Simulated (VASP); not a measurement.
# Te7Ru4 (a cell with a defect) in VASP: a series of runs

The runs below take Te7Ru4 (a cell with a defect) through single point, with LDA.

Everything below comes from runs of VASP 6.6.1. Logs are shortened: lines on timing, memory, paths and dates and some standing lists are left out, and cuts for length are marked.

**1. The structure**

The cell holds a defect, 11 atoms: a = 6.347 Å, b = 6.477 Å, c = 6.434 Å, α = 87.73°, β = 89.45°, γ = 89.31°.

The cell was built by a generator and needn't be a form met in nature.

**2. Single point, LDA**

Contents of INCAR:

```
SYSTEM = Te7Ru4
ALGO = Fast
EDIFF = 1E-6
ENCUT = 520
ISIF = 2
ISMEAR = -1
LASPH = .True.
LCHARG = .False.
LREAL = .False.
LWAVE = .False.
NBANDS = 60
NELM = 100
PREC = Accurate
SIGMA = 0.05
```

Contents of KPOINTS:

```
k-points
0
Gamma
  3 3 3
  0 0 0
```

Contents of POSCAR:

```
Te7Ru4
1.0
    6.3473040000      0.0384200000      0.0305060000
    0.0384200000      6.4754200000      0.1280440000
    0.0305060000      0.1280440000      6.4328890000
Ru Te
4 7
Direct
    0.0232153800      0.9845373069      0.9718416868
    0.4829723486      0.0052570876      0.4753393548
    0.5080292011      0.5021277364      0.0030968383
    0.0040571824      0.5103016794      0.4919045181
    0.3814663735      0.3831132481      0.3729020715
    0.1271718107      0.6085742721      0.8987226754
    0.8800651656      0.1003817964      0.6449939437
    0.6254037439      0.8945166661      0.1041429351
    0.6240220761      0.6253337119      0.6128256453
    0.1128064178      0.8962117086      0.4126374939
    0.3882424946      0.1276061740      0.8918977258
```

Potentials or basis: VASP PAW LDA potentials, release 64 (Ru_pv, Te).

Started as:

```bash
cat potpaw_LDA.64/Ru_pv/POTCAR potpaw_LDA.64/Te/POTCAR > POTCAR
mpirun -np 1 vasp_std > vasp.out
```

OUTCAR:

```text
SYSTEM = Te7Ru4
   EDIFF = 1E-6
   ENCUT = 520
   ISIF = 2
   ISMEAR = -1
   LASPH = .True.
   LREAL = .False.
   NELM = 100
   PREC = Accurate

 ion  position               nearest neighbor table
   1  0.023  0.985  0.972-   7 2.39  11 2.55   6 2.58   8 2.72  10 2.93
   2  0.483  0.005  0.475-  10 2.50   5 2.58   8 2.67   9 2.73   7 2.84  11 2.88
   3  0.508  0.502  0.003-   6 2.59   5 2.59  11 2.68   9 2.70   8 2.76
   4  0.004  0.510  0.492-  10 2.63   9 2.64   5 2.64   6 2.84   7 2.91
   5  0.381  0.383  0.373-   2 2.58   3 2.59   4 2.64   9 2.74  11 3.57  10 3.60  11 3.67
   6  0.127  0.609  0.899-   1 2.58   3 2.59   4 2.84  11 3.51  10 3.58   9 3.64
   7  0.880  0.100  0.645-   1 2.39  10 2.50   2 2.84   4 2.91  11 3.49   9 3.51   8 3.57  11 3.62

   8  0.625  0.895  0.104-  11 2.50   2 2.67   1 2.72   3 2.76   7 3.57   9 3.65   9 3.67
   9  0.624  0.625  0.613-   4 2.64   3 2.70   2 2.73   5 2.74   7 3.51   6 3.64   8 3.65   8 3.67

  10  0.113  0.896  0.413-   7 2.50   2 2.50   4 2.63   1 2.93   6 3.58   5 3.60
  11  0.388  0.128  0.892-   8 2.50   1 2.55   3 2.68   2 2.88   7 3.49   6 3.51   5 3.57   7 3.62
                             5 3.67

  LATTYP: Found a triclinic cell.
 ALAT       =     6.3474935826
 B/A-ratio  =     1.4170111646
 C/A-ratio  =     1.7267079293
 COS(alpha) =     0.0004943753
 COS(beta)  =     0.5776739995
 COS(gamma) =     0.6987957678

  Lattice vectors:

 A1 = (  -6.3473040000,  -0.0384200000,  -0.0305060000)
 A2 = (  -6.3167980000,   0.0896240000,   6.4023830000)
 A3 = (  -6.3393900000,   6.3089560000,  -6.3353510000)

Analysis of symmetry for initial positions (statically):
=====================================================================
 Subroutine PRICEL returns:
 Original cell was already a primitive cell.

 Routine SETGRP: Setting up the symmetry group for a
 triclinic supercell.

 Subroutine GETGRP returns: Found  1 space group operations
 (whereof  1 operations were pure point group operations)
 out of a pool of  2 trial point group operations.

The static configuration has the point symmetry C_1 .

Analysis of symmetry for dynamics (positions and initial velocities):
=====================================================================
 Subroutine PRICEL returns:
 Original cell was already a primitive cell.

 Routine SETGRP: Setting up the symmetry group for a
 triclinic supercell.

 Subroutine GETGRP returns: Found  1 space group operations
 (whereof  1 operations were pure point group operations)
 out of a pool of  2 trial point group operations.

The dynamic configuration has the point symmetry C_1 .

 Subroutine INISYM returns: Found  1 space group operations
 (whereof  1 operations are pure point group operations),
 and found     1 'primitive' translations

----------------------------------------------------------------------------------------

                                     Primitive cell

  volume of cell :     264.2818

  direct lattice vectors                    reciprocal lattice vectors
     6.347304000  0.038420000  0.030506000     0.157556278 -0.000920402 -0.000728842
     0.038420000  6.475420000  0.128044000    -0.000920402  0.154496320 -0.003070821
     0.030506000  0.128044000  6.432889000    -0.000728842 -0.003070821  0.155515731

  length of vectors
     6.347493583  6.476799791  6.434235523     0.157560652  0.154529577  0.155547754

  position of ions in fractional coordinates (direct lattice)
     0.023215380  0.984537307  0.971841687
     0.482972349  0.005257088  0.475339355
     0.508029201  0.502127736  0.003096838
     0.004057182  0.510301679  0.491904518
     0.381466373  0.383113248  0.372902072
     0.127171811  0.608574272  0.898722675
     0.880065166  0.100381796  0.644993944
     0.625403744  0.894516666  0.104142935
     0.624022076  0.625333712  0.612825645
     0.112806418  0.896211709  0.412637494
     0.388242495  0.127606174  0.891897726

  ion indices of the primitive-cell ions
   primitive index   ion index
                 1           1
                 2           2
                 3           3
                 4           4
                 5           5
                 6           6
                 7           7
                 8           8
                 9           9
                10          10
                11          11

----------------------------------------------------------------------------------------

 KPOINTS: k-points

Automatic generation of k-mesh.
 Grid dimensions read from file:
 generate k-points for:    3    3    3

 Generating k-lattice:

  Cartesian coordinates                     Fractional coordinates (reciprocal lattice)
     0.052518759 -0.000306801 -0.000242947     0.333333333  0.000000000  0.000000000
    -0.000306801  0.051498773 -0.001023607     0.000000000  0.333333333  0.000000000
    -0.000242947 -0.001023607  0.051838577     0.000000000 -0.000000000  0.333333333

  Length of vectors
     0.052520217  0.051509859  0.051849251

  Shift w.r.t. Gamma in fractional coordinates (k-lattice)
     0.000000000  0.000000000  0.000000000

 Subroutine IBZKPT returns following result:
 ===========================================

 Found     14 irreducible k-points:

 Following reciprocal coordinates:
            Coordinates               Weight
  0.000000  0.000000  0.000000      1.000000
  0.333333 -0.000000  0.000000      2.000000
 -0.000000  0.333333 -0.000000      2.000000
  0.333333  0.333333 -0.000000      2.000000
 -0.333333  0.333333 -0.000000      2.000000
  0.000000 -0.000000  0.333333      2.000000
  0.333333 -0.000000  0.333333      2.000000
 -0.333333 -0.000000  0.333333      2.000000
 -0.000000  0.333333  0.333333      2.000000
  0.333333  0.333333  0.333333      2.000000
 -0.333333  0.333333  0.333333      2.000000
  0.000000 -0.333333  0.333333      2.000000
  0.333333 -0.333333  0.333333      2.000000
 -0.333333 -0.333333  0.333333      2.000000
   k-points           NKPTS =     14   k-points in BZ     NKDIM =     14   number of bands    NBANDS=     60
   number of dos      NEDOS =    301   number of ions     NIONS =     11
   total plane-waves  NPLWV = 110592
   dimension x,y,z NGX =    48 NGY =   48 NGZ =   48
   dimension x,y,z NGXF=    96 NGYF=   96 NGZF=   96
   ions per type =               4   7
   NGX,Y,Z   is equivalent  to a cutoff of  12.57, 12.32, 12.40 a.u.
   NGXF,Y,Z  is equivalent  to a cutoff of  25.14, 24.64, 24.80 a.u.
 SYSTEM =  Te7Ru4
   PREC   = accura    normal or accurate (medium, high low for compatibility)
   ISTART =      0    job   : 0-new  1-cont  2-samecut
   ICHARG =      2    charge: 1-file 2-atom 10-const
   ISPIN  =      1    spin polarized calculation?
   LNONCOLLINEAR =      F non collinear calculations
   LSORBIT =      F    spin-orbit coupling
   LASPH  =      T    aspherical Exc in radial PAW
   ENCUT  =  520.0 eV  38.22 Ry    6.18 a.u.  11.80 12.04 11.96*2*pi/ulx,y,z
   NELM   =    100;   NELMIN=  2; NELMDL= -5     # of ELM steps
   EDIFF  = 0.1E-05   stopping-criterion for ELM
   LREAL  =      F    real-space projection
   EDIFFG = 0.1E-04   stopping-criterion for IOM
   NSW    =      0    number of steps for IOM
   IBRION =     -1    ionic relax: 0-MD 1-quasi-New 2-CG
   NFREE  =      0    steps in history (QN), initial steepest desc. (CG)
   ISIF   =      2    stress and relaxation
   ISYM   =      2    0-nonsym 1-usesym 2-fastsym
   POTIM  = 0.5000    time-step for ionic-motion
   TEBEG  =    0.0;   TEEND  =   0.0 temperature during run
   PSTRESS=    0.0 pullay stress
   NELECT =      98.0000    total number of electrons
   NUPDOWN=      -1.0000    fix difference up-down
   EMIN   =  10.00;   EMAX   =-10.00  energy-range for DOS
   EFERMI =   0.00;   METHOD = LEGACY
   ISMEAR =    -1;   SIGMA  =   0.05  broadening in eV -4-tet -1-fermi 0-gaus
   EFERMI_NEDOS =   21; number of points for ismear=-14 and -15
   IALGO  =     68    algorithm
   IMIX   =      4    mixing-type and parameters
     AMIX     =   0.40;   BMIX     =  1.00
     AMIX_MAG =   1.60;   BMIX_MAG =  1.00
  volume/ion in A,a.u.               =      24.03       162.13
  Fermi-wavevector in a.u.,A,eV,Ry     =   1.176146  2.222593 18.821190  1.383318
  Thomas-Fermi vector in A             =   2.312514
   LORBIT       =      0    0 simple, 1 ext, 2 COOP (PROOUT), +10 PAW based schemes
   GGA     = CA    functional components
   LHFCALC =     F    Hartree Fock is set to
   AEXX    =    0.0000 exact exchange contribution
   IVDW    =     0    specifies the selected vdW correction
   LEPSILON=     F    determine dielectric tensor
   LRPA    =     F    only Hartree local field effects (RPA)
 non-spin polarized calculation
 RMM-DIIS sequential band-by-band and
  energy-cutoff  :      520.00
  volume of cell :      264.28
 maximum number of plane-waves:      7139
   NGX = 23   NGY = 25   NGZ = 23

 number of electron      98.0000001 magnetization

 Free energy of the ion-electron system (eV)
  ---------------------------------------------------
  ext. energy  EPLUGINS =         0.00000000
  ---------------------------------------------------
  free energy    TOTEN  =       -66.92697250 eV

  energy without entropy =      -66.90166602  energy(sigma->0) =      -66.91431926

 E-fermi :   8.1549     XC(G=0): -10.7479

 val. band max:        8.0352832583   @ k =   0.3333   0.3333   0.3333
 cond. band min:       8.2330630119   @ k =   0.3333  -0.0000   0.0000
 fundamental gap:      0.1977797537
 Fermi energy:         8.1548978967

 k-point     1 :       0.0000    0.0000    0.0000
  band No.  band energies     occupation
      1     -33.7925      2.00000
      2     -33.7732      2.00000
      3     -33.7238      2.00000
      4     -33.7120      2.00000
      5     -33.6907      2.00000
      6     -33.6690      2.00000
[... 871 lines left out ...]
     59      11.2098      0.00000
     60      11.5679      0.00000

------------------------ aborting loop because EDIFF is reached ----------------------------------------

  FORCE on cell =-STRESS in cart. coord.  units (eV):
  Direction    XX          YY          ZZ          XY          YZ          ZX
  --------------------------------------------------------------------------------------
  -------------------------------------------------------------------------------------
  Total        0.3669535     -5.1860233     -1.7974051     -6.5500220     -1.6932700      1.1494250
  in kB        2.2246120    -31.4396520    -10.8965555    -39.7087324    -10.2652490      6.9682529
  external PRESSURE =     -13.3705318 kB  Pullay stress =       0.0000000 kB

 VOLUME and BASIS-vectors are now :
 -----------------------------------------------------------------------------
  energy-cutoff  :      520.00
  volume of cell :      264.28
      direct lattice vectors                 reciprocal lattice vectors
     6.347304000  0.038420000  0.030506000     0.157556278 -0.000920402 -0.000728842
     0.038420000  6.475420000  0.128044000    -0.000920402  0.154496320 -0.003070821
     0.030506000  0.128044000  6.432889000    -0.000728842 -0.003070821  0.155515731

 POSITION                                       TOTAL-FORCE (eV/Angst)
 -----------------------------------------------------------------------------------
      0.21483      6.50062      6.37852        -0.171574     -0.951535      3.216628
      3.08027      0.11346      3.07321         1.895268     -0.063235      1.914449
      3.24400      3.27140      0.09971        -0.951553      0.652284     -1.152142
      0.06036      3.36756      3.22983         0.440828      0.263339      2.007728
      2.44738      2.54322      2.45953        -0.669343     -0.460325     -0.500385
      0.85800      4.06074      5.86319        -0.294557     -0.068392     -0.461639
      5.60957      0.76641      4.18888        -2.890423      3.714416     -0.897882
      4.00717      5.82973      0.80356         2.169170     -2.748742      2.607292
      4.00358      4.15174      4.04135         0.368419      0.503225      0.537993
      0.76304      5.86052      2.77265         2.001008     -2.730461     -4.010371
      2.49640      0.95542      5.76566        -1.897243      1.889426     -3.261672
 -----------------------------------------------------------------------------------
    total drift:                                0.000248     -0.000967     -0.001604

  FREE ENERGIE OF THE ION-ELECTRON SYSTEM (eV)
  ---------------------------------------------------
  free  energy   TOTEN  =       -66.9269724987 eV

  energy  without entropy=      -66.9016660245  energy(sigma->0) =      -66.91431926
```

Wall time 2 min (1 thread of AMD EPYC 9R45 (Zen 5), shared host); peak memory 0.32 GiB.

What came out:

```yaml
Free_energy: -66.9270 eV
Pressure: -1.3 GPa
Largest_force: 5.248 eV/Å
Band_gap_on_the_k_mesh: 0.20 eV, indirect (least direct gap 0.27 eV)
```

Forces in eV/Å, atoms in the order of the input:
```
Ru  -0.172 -0.952  3.217
Ru   1.895 -0.063  1.914
Ru  -0.952  0.652 -1.152
Ru   0.441  0.263  2.008
Te  -0.669 -0.460 -0.500
Te  -0.295 -0.068 -0.462
Te  -2.890  3.714 -0.898
Te   2.169 -2.749  2.607
Te   0.368  0.503  0.538
Te   2.001 -2.730 -4.010
Te  -1.897  1.889 -3.262
```

Stress tensor (GPa, compression positive):
```
 0.22 -3.97  0.70
-3.97 -3.14 -1.03
 0.70 -1.03 -1.09
```

Caveat: spin-orbit coupling is left out, which moves the levels of the heavy elements. Expect the measured gap to be larger: semilocal functionals such as LDA lack the derivative discontinuity.

**3. Single point, LDA**

Contents of INCAR:

```
SYSTEM = Te7Ru4
PREC = Accurate
ENCUT = 520
EDIFF = 1E-6
ISMEAR = -1
SIGMA = 0.05
LREAL = .False.
LASPH = .True.
NELM = 100
ALGO = Fast
ISIF = 2
LWAVE = .False.
LCHARG = .False.
NBANDS = 60
```

Contents of KPOINTS:

```
Automatic mesh
0
Gamma
  3 3 3
  0 0 0
```

Contents of POSCAR:

```
Te7Ru4
1.0
    6.3473040000      0.0384200000      0.0305060000
    0.0384200000      6.4754200000      0.1280440000
    0.0305060000      0.1280440000      6.4328890000
Ru Te
4 7
Direct
    0.0236852366      0.9794213955      0.9736193839
    0.4752783945      0.0012289849      0.4749665031
    0.5082635624      0.5103714749     -0.0009773359
    0.0053975801      0.5111134063      0.4963266639
    0.3849996201      0.3853027112      0.3761240869
    0.1233631550      0.6083199787      0.8934275036
    0.8754396628      0.1045748702      0.6447112103
    0.6311455044      0.8942981741      0.1077060027
    0.6292745519      0.6271118820      0.6203527586
    0.1129833986      0.8862314290      0.4087068363
    0.3864469487      0.1299686182      0.8857058388
```

Potentials or basis: VASP PAW LDA potentials, release 64 (Ru_pv, Te).

Started as:

```bash
cat potpaw_LDA.64/Ru_pv/POTCAR potpaw_LDA.64/Te/POTCAR > POTCAR
mpirun -np 1 vasp_std > vasp.out
```

Run time: 2 min. Hardware: 1 thread of AMD EPYC 9R45 (Zen 5), shared host; peak memory 0.31 GiB.

It converged, with:

```yaml
Free_energy: -67.6491 eV
Pressure: -2.3 GPa
Largest_force: 3.824 eV/Å
Band_gap_on_the_k_mesh: 0.21 eV, indirect (least direct gap 0.27 eV)
```

Forces in eV/Å, atoms in the order of the input:
```
Ru  -0.316 -0.587  2.639
Ru   2.499  0.307  1.964
Ru  -1.029  0.248 -0.789
Ru   0.394  0.024  2.002
Te  -0.686 -0.531 -0.750
Te  -0.010 -0.139 -0.312
Te  -1.870  2.789 -1.177
Te   1.177 -2.066  1.918
Te  -0.022  0.477  0.155
Te   1.174 -1.676 -3.231
Te  -1.309  1.156 -2.418
```

Stress tensor (GPa, compression positive):
```
-0.67 -2.97  0.55
-2.97 -3.68 -1.20
 0.55 -1.20 -2.49
```

Levels at points of the mesh, in eV from the valence-band top:
```csv
k point,band 47,band 48,band 49,band 50,band 51,band 52
"(0.00, 0.00, 0.00)",-0.69,-0.60,-0.25,0.38,0.46,0.75
```

Caveat: spin-orbit coupling is left out, which moves the levels of the heavy elements. Expect the measured gap to be larger: semilocal functionals such as LDA lack the derivative discontinuity.

**4. Single point, LDA**

Contents of INCAR:

```
PREC = Accurate
ENCUT = 520
EDIFF = 1E-6
ISMEAR = -1
SIGMA = 0.05
LREAL = F
LASPH = T
NELM = 100
ALGO = Fast
ISIF = 2
LWAVE = F
LCHARG = F
GGA = CA
NBANDS = 60
```

Contents of KPOINTS:

```
Automatic mesh
0
Gamma
  3 3 3
```

Contents of POSCAR:

```
Te7Ru4
1.0
    6.3473040000      0.0384200000      0.0305060000
    0.0384200000      6.4754200000      0.1280440000
    0.0305060000      0.1280440000      6.4328890000
Ru Te
4 7
Direct
    0.0236649336      0.9733825812      0.9792864883
    0.4712725861     -0.0024320923      0.4774493658
    0.5069493954      0.5190090151     -0.0062037428
    0.0073077028      0.5118917895      0.5037011207
    0.3877465725      0.3869068739      0.3785047899
    0.1195471742      0.6079208616      0.8877736698
    0.8686473808      0.1119871846      0.6429704843
    0.6382228517      0.8916782529      0.1134944694
    0.6344835024      0.6294308388      0.6280270970
    0.1145610701      0.8744323258      0.4010808188
    0.3831613807      0.1336760302      0.8767259726
```

Started as:

```bash
cat potpaw_LDA.64/Ru_pv/POTCAR potpaw_LDA.64/Te/POTCAR > POTCAR
mpirun -np 1 vasp_std > vasp.out
```

Wall time 2 min (1 thread of AMD EPYC 9R45 (Zen 5), shared host); peak memory 0.32 GiB.

Results (log left out):

| Quantity | Value |
| --- | --- |
| Free energy | -68.4217 eV |
| Pressure | -3.3 GPa |
| Largest force | 3.289 eV/Å |
| Band gap on the k mesh | 0.25 eV, indirect (least direct gap 0.33 eV) |

Forces in eV/Å, atoms in the order of the input:
```
Ru  -0.463 -0.123  1.646
Ru   2.708  0.634  1.755
Ru  -1.061 -0.203 -0.270
Ru   0.238 -0.344  1.790
Te  -0.632 -0.594 -0.886
Te   0.273 -0.148 -0.061
Te  -0.691  1.581 -1.126
Te   0.059 -1.249  1.089
Te  -0.405  0.504 -0.320
Te   0.634 -0.335 -2.271
Te  -0.660  0.277 -1.345
```

Stress tensor (GPa, compression positive):
```
-1.77 -1.82  0.12
-1.82 -4.19 -1.38
 0.12 -1.38 -3.83
```

Levels at points of the mesh, in eV from the valence-band top:
| k point | band 45 | band 46 | band 47 | band 48 | band 49 | band 50 | band 51 | band 52 | band 53 | band 54 |
| --- | --- | --- | --- | --- | --- | --- | --- | --- | --- | --- |
| (0.00, 0.00, 0.00) | -0.84 | -0.66 | -0.63 | -0.61 | -0.24 | 0.40 | 0.52 | 0.66 | 0.85 | 1.07 |

Caveat: spin-orbit coupling is left out, which moves the levels of the heavy elements. LDA gaps usually lie below the measured ones, often by a third to a half.
